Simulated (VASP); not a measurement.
```
HfC
1.0
    0.00000     2.32365     2.32365
    2.32365     0.00000     2.32365
    2.32365     2.32365     0.00000
Hf C
1 1
Direct
  0.04304   0.04304   0.95696
  0.50000   0.50000   0.50000
```

The numbers are results of PBE GGA, VASP's PBE PAW potentials (set 64) (plane waves; VASP 6.6.1), not measurements. Run with 600 eV cut-off, 12×12×12 Γ-centred mesh, first-order Methfessel-Paxton smearing of 0.10 eV, potentials Hf_pv C.

Unless said otherwise, spin-orbit coupling is left out, though it shifts the bands of the heavy elements here.

Q: What does the run give for the energy per atom (σ→0), pressure, largest force, band gap (on the k-mesh) with the smallest direct gap where there is one?

A: 
| Property | Value |
|---|---|
| band gap (on the k-mesh) | none (metal, semimetal or under 0.01 eV) |
| energy per atom (σ→0) | -10.446 eV/atom |
| pressure | 3.65 GPa |
| largest force | 1.732 eV/Å |

Total energies compare only between runs with the same potentials, cut-off and functional.

The compound is HfC in the rock salt structure. This cell was strained or had an atom moved on purpose.
